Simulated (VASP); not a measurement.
# Li3Ti (Pm-3m) in VASP: a series of runs

Li3Ti is run at these levels: PBEsol; tasks: single point, relaxation of volume and atoms at fixed shape.

Everything below comes from runs of VASP 6.6.1. Logs are shortened: lines on timing, memory, paths and dates and some standing lists are left out, and cuts for length are marked.

## Step 1: The cell of the first run

Symmetry: Pm-3m, No. 221, cubic system. Conventional cell: a = 4.135 Å, b = 4.135 Å, c = 4.135 Å, α = 90.00°, β = 90.00°, γ = 90.00°. Within 3.9 Å of Ti (site symmetry m-3m) lie 12 Li at 2.92 Å. Within 3.9 Å of Li (site symmetry 4/mmm) lie 4 Ti at 2.92 Å and 8 Li at 2.92 Å.

## Step 2: Single point, PBEsol

Contents of INCAR:

```
ALGO = Normal ; EDIFF = 1E-7
ENCUT = 520 ; GGA = PS
ISIF = 2 ; ISMEAR = 1
LASPH = T ; LCHARG = F
LREAL = F ; LWAVE = F
NBANDS = 18 ; NELM = 80
PREC = Accurate ; SIGMA = 0.05
```

Contents of KPOINTS:

```
k-points
0
Gamma
  10 10 10
```

Contents of POSCAR:

```
Li3Ti
1.0
    4.1354334837      0.0000000000      0.0000000000
    0.0000000000      4.1354334837      0.0000000000
    0.0000000000      0.0000000000      4.1354334837
Ti Li
1 3
Direct
    0.0000000000      0.0000000000      0.0000000000
    0.0000000000      0.5000000000      0.5000000000
    0.5000000000      0.0000000000      0.5000000000
    0.5000000000      0.5000000000      0.0000000000
```

Potentials or basis: VASP PAW PBE potentials, release 64 (Ti_sv, Li_sv).

Run with:

```sh
$ cat potpaw_PBE.64/Ti_sv/POTCAR potpaw_PBE.64/Li_sv/POTCAR > POTCAR
$ mpirun -np 1 vasp_std > vasp.out
```

OUTCAR:

```text
EDIFF = 1E-7
   ENCUT = 520
   GGA = PS
   ISIF = 2
   ISMEAR = 1
   LASPH = T
   LREAL = F
   NELM = 80
   PREC = Accurate

 ion  position               nearest neighbor table
   1  0.000  0.000  0.000-
   2  0.000  0.500  0.500-
   3  0.500  0.000  0.500-
   4  0.500  0.500  0.000-

  LATTYP: Found a simple cubic cell.
 ALAT       =     4.1354334837

  Lattice vectors:

 A1 = (   4.1354334837,   0.0000000000,   0.0000000000)
 A2 = (   0.0000000000,   4.1354334837,   0.0000000000)
 A3 = (   0.0000000000,   0.0000000000,   4.1354334837)

Analysis of symmetry for initial positions (statically):
=====================================================================
 Subroutine PRICEL returns:
 Original cell was already a primitive cell.

 Routine SETGRP: Setting up the symmetry group for a
 simple cubic supercell.

 Subroutine GETGRP returns: Found 48 space group operations
 (whereof 48 operations were pure point group operations)
 out of a pool of 48 trial point group operations.

The static configuration has the point symmetry O_h .

Analysis of symmetry for dynamics (positions and initial velocities):
=====================================================================
 Subroutine PRICEL returns:
 Original cell was already a primitive cell.

 Routine SETGRP: Setting up the symmetry group for a
 simple cubic supercell.

 Subroutine GETGRP returns: Found 48 space group operations
 (whereof 48 operations were pure point group operations)
 out of a pool of 48 trial point group operations.

The dynamic configuration has the point symmetry O_h .

 Subroutine INISYM returns: Found 48 space group operations
 (whereof 48 operations are pure point group operations),
 and found     1 'primitive' translations

----------------------------------------------------------------------------------------

                                     Primitive cell

  volume of cell :      70.7234

  direct lattice vectors                    reciprocal lattice vectors
     4.135433484  0.000000000  0.000000000     0.241812619  0.000000000  0.000000000
     0.000000000  4.135433484  0.000000000     0.000000000  0.241812619  0.000000000
     0.000000000  0.000000000  4.135433484     0.000000000  0.000000000  0.241812619

  length of vectors
     4.135433484  4.135433484  4.135433484     0.241812619  0.241812619  0.241812619

  position of ions in fractional coordinates (direct lattice)
     0.000000000  0.000000000  0.000000000
     0.000000000  0.500000000  0.500000000
     0.500000000  0.000000000  0.500000000
     0.500000000  0.500000000  0.000000000

  ion indices of the primitive-cell ions
   primitive index   ion index
                 1           1
                 2           2
                 3           3
                 4           4

----------------------------------------------------------------------------------------

 KPOINTS: k-points

Automatic generation of k-mesh.
 Grid dimensions read from file:
 generate k-points for:   10   10   10

 Generating k-lattice:

  Cartesian coordinates                     Fractional coordinates (reciprocal lattice)
     0.024181262  0.000000000  0.000000000     0.100000000  0.000000000  0.000000000
     0.000000000  0.024181262  0.000000000     0.000000000  0.100000000  0.000000000
     0.000000000  0.000000000  0.024181262     0.000000000  0.000000000  0.100000000

  Length of vectors
     0.024181262  0.024181262  0.024181262

  Shift w.r.t. Gamma in fractional coordinates (k-lattice)
     0.000000000  0.000000000  0.000000000

 Subroutine IBZKPT returns following result:
 ===========================================

 Found     56 irreducible k-points:

 Following reciprocal coordinates:
            Coordinates               Weight
  0.000000  0.000000  0.000000      1.000000
  0.100000  0.000000  0.000000      6.000000
  0.200000  0.000000  0.000000      6.000000
  0.300000  0.000000  0.000000      6.000000
  0.400000  0.000000  0.000000      6.000000
  0.500000  0.000000  0.000000      3.000000
[... 16 lines left out ...]
  0.200000  0.100000  0.100000     24.000000
  0.300000  0.100000  0.100000     24.000000
 [... further k-points ...]
   k-points           NKPTS =     56   k-points in BZ     NKDIM =     56   number of bands    NBANDS=     18
   number of dos      NEDOS =    301   number of ions     NIONS =      4
   total plane-waves  NPLWV =  32768
   dimension x,y,z NGX =    32 NGY =   32 NGZ =   32
   dimension x,y,z NGXF=    64 NGYF=   64 NGZF=   64
   ions per type =               1   3
   NGX,Y,Z   is equivalent  to a cutoff of  12.86, 12.86, 12.86 a.u.
   NGXF,Y,Z  is equivalent  to a cutoff of  25.73, 25.73, 25.73 a.u.
 SYSTEM =  unknown system
   PREC   = accura    normal or accurate (medium, high low for compatibility)
   ISTART =      0    job   : 0-new  1-cont  2-samecut
   ICHARG =      2    charge: 1-file 2-atom 10-const
   ISPIN  =      1    spin polarized calculation?
   LNONCOLLINEAR =      F non collinear calculations
   LSORBIT =      F    spin-orbit coupling
   LASPH  =      T    aspherical Exc in radial PAW
   ENCUT  =  520.0 eV  38.22 Ry    6.18 a.u.   7.69  7.69  7.69*2*pi/ulx,y,z
   NELM   =     80;   NELMIN=  2; NELMDL= -5     # of ELM steps
   EDIFF  = 0.1E-06   stopping-criterion for ELM
   LREAL  =      F    real-space projection
   EDIFFG = 0.1E-05   stopping-criterion for IOM
   NSW    =      0    number of steps for IOM
   IBRION =     -1    ionic relax: 0-MD 1-quasi-New 2-CG
   NFREE  =      0    steps in history (QN), initial steepest desc. (CG)
   ISIF   =      2    stress and relaxation
   ISYM   =      2    0-nonsym 1-usesym 2-fastsym
   POTIM  = 0.5000    time-step for ionic-motion
   TEBEG  =    0.0;   TEEND  =   0.0 temperature during run
   PSTRESS=    0.0 pullay stress
   NELECT =      21.0000    total number of electrons
   NUPDOWN=      -1.0000    fix difference up-down
   EMIN   =  10.00;   EMAX   =-10.00  energy-range for DOS
   EFERMI =   0.00;   METHOD = LEGACY
   ISMEAR =     1;   SIGMA  =   0.05  broadening in eV -4-tet -1-fermi 0-gaus
   EFERMI_NEDOS =   21; number of points for ismear=-14 and -15
   IALGO  =     38    algorithm
   IMIX   =      4    mixing-type and parameters
     AMIX     =   0.40;   BMIX     =  1.00
     AMIX_MAG =   1.60;   BMIX_MAG =  1.00
  volume/ion in A,a.u.               =      17.68       119.32
  Fermi-wavevector in a.u.,A,eV,Ry     =   1.092178  2.063918 16.229757  1.192854
  Thomas-Fermi vector in A             =   2.228439
   LORBIT       =      0    0 simple, 1 ext, 2 COOP (PROOUT), +10 PAW based schemes
   GGA     = PS    functional components
   LHFCALC =     F    Hartree Fock is set to
   AEXX    =    0.0000 exact exchange contribution
   IVDW    =     0    specifies the selected vdW correction
   LEPSILON=     F    determine dielectric tensor
   LRPA    =     F    only Hartree local field effects (RPA)
 non-spin polarized calculation
 Methfessel and Paxton  Order N= 1 SIGMA  =   0.05
  energy-cutoff  :      520.00
  volume of cell :       70.72
 maximum number of plane-waves:      1935
 NGX is ok and might be reduce to    32
   NGX = 15   NGY = 15   NGZ = 15

 number of electron      20.9999989 magnetization

 Free energy of the ion-electron system (eV)
  ---------------------------------------------------
  ext. energy  EPLUGINS =         0.00000000
  ---------------------------------------------------
  free energy    TOTEN  =       -11.97221724 eV

  energy without entropy =      -11.97348102  energy(sigma->0) =      -11.97263850

 E-fermi :   2.4410     XC(G=0):  -8.5296

 val. band max:        2.4324715233   @ k =   0.4000   0.3000   0.2000
 cond. band min:       2.4674095796   @ k =   0.5000   0.2000   0.2000
 fundamental gap:      0.0349380563
 Fermi energy:         2.4410388186

 k-point     1 :       0.0000    0.0000    0.0000
  band No.  band energies     occupation
      1     -54.7016      2.00000
      2     -42.3744      2.00000
      3     -42.3401      2.00000
      4     -42.3401      2.00000
      5     -31.0313      2.00000
      6     -31.0313      2.00000
[... 10 lines left out ...]
     17       7.8621      0.00000
     18      10.2560      0.00000

 k-point     2 :       0.1000    0.0000    0.0000
  band No.  band energies     occupation
      1     -54.7016      2.00000
      2     -42.3733      2.00000
      3     -42.3408      2.00000
      4     -42.3400      2.00000
      5     -31.0319      2.00000
      6     -31.0312      2.00000
[... 10 lines left out ...]
     17       8.1387      0.00000
     18      10.1927      0.00000

 k-point     3 :       0.2000    0.0000    0.0000
  band No.  band energies     occupation
      1     -54.7015      2.00000
      2     -42.3712      2.00000
      3     -42.3429      2.00000
      4     -42.3401      2.00000
      5     -31.0335      2.00000
      6     -31.0310      2.00000
[... 10 lines left out ...]
     17       8.3940      0.00000
     18      10.0575      0.00000

 k-point     4 :       0.3000    0.0000    0.0000
  band No.  band energies     occupation
      1     -54.7014      2.00000
      2     -42.3681      2.00000
      3     -42.3461      2.00000
      4     -42.3401      2.00000
      5     -31.0356      2.00000
      6     -31.0308      2.00000
[... 10 lines left out ...]
     17       8.2266      0.00000
     18       9.5530      0.00000

 k-point     5 :       0.4000    0.0000    0.0000
  band No.  band energies     occupation
      1     -54.7013      2.00000
      2     -42.3646      2.00000
      3     -42.3495      2.00000
      4     -42.3401      2.00000
      5     -31.0373      2.00000
      6     -31.0307      2.00000
[... 10 lines left out ...]
     17       7.9519      0.00000
     18       8.5826      0.00000

 k-point     6 :       0.5000    0.0000    0.0000
  band No.  band energies     occupation
      1     -54.7013      2.00000
      2     -42.3628      2.00000
      3     -42.3512      2.00000
      4     -42.3399      2.00000
      5     -31.0379      2.00000
      6     -31.0306      2.00000
[... 10 lines left out ...]
     17       7.8303      0.00000
     18       8.0121      0.00000

 k-point     7 :       0.1000    0.1000    0.0000
  band No.  band energies     occupation
      1     -54.7016      2.00000
      2     -42.3726      2.00000
      3     -42.3411      2.00000
      4     -42.3404      2.00000
      5     -31.0319      2.00000
      6     -31.0318      2.00000
[... 10 lines left out ...]
     17       8.4206      0.00000
     18      10.1446      0.00000

 k-point     8 :       0.2000    0.1000    0.0000
  band No.  band energies     occupation
      1     -54.7015      2.00000
      2     -42.3705      2.00000
      3     -42.3430      2.00000
      4     -42.3406      2.00000
      5     -31.0335      2.00000
      6     -31.0317      2.00000
[... 10 lines left out ...]
     17       8.5632      0.00000
     18       9.9045      0.00000
[... 229 lines left out ...]
     17       8.1215      0.00000
     18       9.4964      0.00000

 k-point    20 :       0.5000    0.4000    0.0000
  band No.  band energies     occupation
      1     -54.7010      2.00000
      2     -42.3548      2.00000
      3     -42.3513      2.00000
      4     -42.3478      2.00000
      5     -31.0378      2.00000
      6     -31.0371      2.00000
[... 10 lines left out ...]
     17       8.5032      0.00000
     18       9.2434      0.00000

 k-point    21 :       0.5000    0.5000    0.0000
  band No.  band energies     occupation
      1     -54.7010      2.00000
      2     -42.3513      2.00000
      3     -42.3513      2.00000
      4     -42.3512      2.00000
      5     -31.0378      2.00000
      6     -31.0378      2.00000
[... 10 lines left out ...]
     17       8.6168      0.00000
     18      10.2782      0.00000

 k-point    22 :       0.1000    0.1000    0.1000
  band No.  band energies     occupation
      1     -54.7015      2.00000
      2     -42.3719      2.00000
      3     -42.3411      2.00000
      4     -42.3411      2.00000
      5     -31.0318      2.00000
      6     -31.0318      2.00000
[... 10 lines left out ...]
     17       8.7528      0.00000
     18      10.1299      0.00000

 k-point    23 :       0.2000    0.1000    0.1000
  band No.  band energies     occupation
      1     -54.7014      2.00000
      2     -42.3699      2.00000
      3     -42.3432      2.00000
      4     -42.3412      2.00000
      5     -31.0335      2.00000
      6     -31.0317      2.00000
[... 10 lines left out ...]
     17       8.8766      0.00000
     18       9.6612      0.00000

 k-point    24 :       0.3000    0.1000    0.1000
  band No.  band energies     occupation
      1     -54.7013      2.00000
      2     -42.3668      2.00000
      3     -42.3462      2.00000
      4     -42.3411      2.00000
      5     -31.0356      2.00000
      6     -31.0315      2.00000
[... 10 lines left out ...]
     17       8.2594      0.00000
     18       9.0312      0.00000

 [... further k-points ...]
[... 5 lines left out ...]
  --------------------------------------------------------------------------------------
  -------------------------------------------------------------------------------------
  Total       -0.0530006     -0.0530006     -0.0530006     -0.0000000      0.0000000     -0.0000000
  in kB       -1.2006822     -1.2006822     -1.2006822     -0.0000000      0.0000000     -0.0000000
  external PRESSURE =      -1.2006822 kB  Pullay stress =       0.0000000 kB

 VOLUME and BASIS-vectors are now :
 -----------------------------------------------------------------------------
  energy-cutoff  :      520.00
  volume of cell :       70.72
      direct lattice vectors                 reciprocal lattice vectors
     4.135433484  0.000000000  0.000000000     0.241812619  0.000000000  0.000000000
     0.000000000  4.135433484  0.000000000     0.000000000  0.241812619  0.000000000
     0.000000000  0.000000000  4.135433484     0.000000000  0.000000000  0.241812619

 POSITION                                       TOTAL-FORCE (eV/Angst)
 -----------------------------------------------------------------------------------
      0.00000      0.00000      0.00000         0.000000      0.000000      0.000000
      0.00000      2.06772      2.06772         0.000000      0.000000      0.000000
      2.06772      0.00000      2.06772         0.000000      0.000000      0.000000
      2.06772      2.06772      0.00000         0.000000      0.000000      0.000000
 -----------------------------------------------------------------------------------
    total drift:                                0.000000     -0.000000     -0.000000

  FREE ENERGIE OF THE ION-ELECTRON SYSTEM (eV)
  ---------------------------------------------------
  free  energy   TOTEN  =       -11.9722172424 eV

  energy  without entropy=      -11.9734810178  energy(sigma->0) =      -11.97263850
```

It took 36 s on 1 thread of Intel Xeon 6975P-C, shared host; peak memory 0.21 GiB.

Results:

```
Free energy            : -11.9722 eV
Band gap on the k mesh : zero (an odd number of electrons rules out a gap without spin polarisation)
```

Levels at points of the mesh, in eV from the Fermi level:
```csv
k point,band 7,band 8,band 9,band 10,band 11,band 12,band 13,band 14,band 15,band 16
"(0.00, 0.00, 0.00)",-33.47,-4.14,-0.16,-0.16,0.90,0.90,0.90,2.05,2.05,2.05
"(0.50, 0.00, 0.00)",-33.47,-2.86,-1.82,-0.25,0.14,0.14,0.95,1.23,4.50,4.50
"(0.50, 0.50, 0.00)",-33.47,-1.70,-1.34,-0.25,-0.25,0.37,0.37,1.22,1.47,2.30
"(0.50, 0.50, 0.50)",-33.48,-0.18,-0.18,-0.18,0.25,0.25,0.25,0.33,1.26,1.26
```

Caveat: the cutoff is under 1.25 times the usual one of these potentials, so pressure, stress and relaxed cells hold a basis-set (Pulay) error; the PAW data sets were made with another functional, which shifts forces and pressure a little.

[end of part 1 of 2]
